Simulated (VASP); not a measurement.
Write the native input for VASP 6.6.1 that does the following.

```
Task                   : single point
Functional             : PBEsol
Potentials or basis    : VASP PAW PBE potentials, release 64 (Ac, P)
Cutoff                 : 520 eV
k mesh                 : 4 × 4 × 4
Occupations            : gaussian, width 0.05 eV
Spin                   : no spin polarisation
Dipole correction      : no
Further INCAR settings : ALGO = Fast; EDIFF = 1e-07; NBANDS = 21
```

The structure of AcP3 lies in POSCAR:

```
AcP3
1.0
    4.6854355234      0.0000000000      0.0000000000
    0.0000000000      4.6854355234      0.0000000000
    0.0000000000      0.0000000000      4.6854355234
Ac P
1 3
Direct
    0.0000000000      0.0000000000      0.0000000000
    0.0000000000      0.5000000000      0.5000000000
    0.5000000000      0.5000000000      0.0000000000
    0.5000000000      0.0000000000      0.5000000000
```

The cell comes from a database or a generator and needn't be the stable form of this composition.

These files were run (other wordings do the same):

INCAR

```
SYSTEM = AcP3
PREC = Accurate
ENCUT = 520
EDIFF = 1E-7
ISMEAR = 0
SIGMA = 0.05
LREAL = .FALSE.
LASPH = .TRUE.
NELM = 100
ALGO = Fast
ISIF = 2
LWAVE = .FALSE.
LCHARG = .FALSE.
GGA = PS
NBANDS = 21
```

KPOINTS

```
regular mesh
0
G
  4 4 4
  0 0 0
```

Potentials or basis: VASP PAW PBE potentials, release 64 (Ac, P).

The run is started by

```sh
$ cat potpaw_PBE.64/Ac/POTCAR potpaw_PBE.64/P/POTCAR > POTCAR
$ mpirun -np 1 vasp_std > vasp.out
```

It gave:

- Pressure: -12.7 GPa
- Band gap on the k mesh: none (metal or under the smearing width)

Caveat: the PAW data sets were made with another functional, which shifts forces and pressure a little; spin-orbit coupling is left out, which moves the levels of the heavy elements.

Wall time 35 s on 1 thread of Intel(R) Xeon(R) Platinum 8259CL CPU @ 2.50GHz (Skylake/Cascade Lake), on a shared host, peak memory 0.22 GiB.
